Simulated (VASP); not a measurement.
VASP 6.6.1 run: CaTlCl3

INCAR

```
GGA = PE
NBANDS = 30
LREAL = .FALSE.
LCHARG = .FALSE.
ISMEAR = -1
LWAVE = .FALSE.
PREC = Accurate
NELM = 120
SIGMA = 0.005
ISIF = 2
ENCUT = 520
IBRION = -1
NSW = 0
EDIFF = 1E-7
LASPH = .TRUE.
```

KPOINTS

```
KPOINTS created by Atomic Simulation Environment
0
Gamma
4 4 4
0 0 0
```

POSCAR

```
Tl Ca Cl
 1.0000000000000000
     5.1216903905000004    0.0000000000000000    0.0000000000000000
     0.0000000000000000    5.1216903905000004    0.0000000000000000
     0.0000000000000000    0.0000000000000000    5.1216903905000004
 Tl  Ca  Cl
   1   1   3
Cartesian
  0.0000000000000000  0.0000000000000000  0.0000000000000000
  2.5608451952499998  2.5608451952499998  2.5608451952499998
  2.5608451952499998  2.5608451952499998  0.0000000000000000
  2.5608451952499998  0.0000000000000000  2.5608451952499998
  0.0000000000000000  2.5608451952499998  2.5608451952499998
```

The recommended PBE PAW datasets give the neutral cell 44 valence electrons.

Command

```
mpirun -np 1 vasp_std
```

Q: Predict the outcome of this run.

A: It converged. Results: gap between bands v and c on the k mesh 4.11 eV; least direct gap on the k mesh 4.32 eV; pressure 5.7 GPa. Band v is the last that the valence electrons fill when counted band by band, and c is the next.

OSZICAR

```
N       E                     dE             d eps       ncg     rms          rms(c)
DAV:   1     0.346602123372E+03    0.34660E+03   -0.21133E+04   600   0.132E+03
DAV:   2     0.475087094770E+01   -0.34185E+03   -0.33059E+03   764   0.325E+02
DAV:   3    -0.188629469909E+02   -0.23614E+02   -0.23484E+02   872   0.778E+01
DAV:   4    -0.195800482750E+02   -0.71710E+00   -0.71576E+00   876   0.118E+01
DAV:   5    -0.196109093352E+02   -0.30861E-01   -0.30858E-01   878   0.159E+00    0.539E+00
DAV:   6    -0.187056806838E+02    0.90523E+00   -0.12609E+00   674   0.479E+00    0.370E+00
DAV:   7    -0.184541689804E+02    0.25151E+00   -0.80601E-01   720   0.400E+00    0.192E+00
DAV:   8    -0.184428871458E+02    0.11282E-01   -0.13811E-01   716   0.185E+00    0.308E-01
DAV:   9    -0.184437316289E+02   -0.84448E-03   -0.11002E-02   718   0.529E-01    0.165E-01
DAV:  10    -0.184445305711E+02   -0.79894E-03   -0.20214E-03   714   0.279E-01    0.102E-01
DAV:  11    -0.184445394868E+02   -0.89157E-05   -0.31636E-04   768   0.761E-02    0.246E-02
DAV:  12    -0.184445585208E+02   -0.19034E-04   -0.55705E-05   708   0.338E-02    0.542E-03
DAV:  13    -0.184445605333E+02   -0.20125E-05   -0.49711E-06   830   0.939E-03    0.225E-03
DAV:  14    -0.184445609542E+02   -0.42088E-06   -0.50518E-07   616   0.313E-03    0.154E-03
DAV:  15    -0.184445608151E+02    0.13911E-06   -0.15407E-07   526   0.196E-03    0.490E-04
DAV:  16    -0.184445607561E+02    0.59018E-07   -0.21541E-08   396   0.674E-04
   1 F= -.18444561E+02 E0= -.18444561E+02  d E =0.000000E+00
```

On sound settings PBE gives a gap of 4.11 eV on its mesh and a pressure of 5.7 GPa for the intended cell.

The VASP run behind this (5 atoms in its input) took 41 s (wall time) on one MPI rank of Intel Xeon Platinum 8488C. The host was shared, so the time is rough.
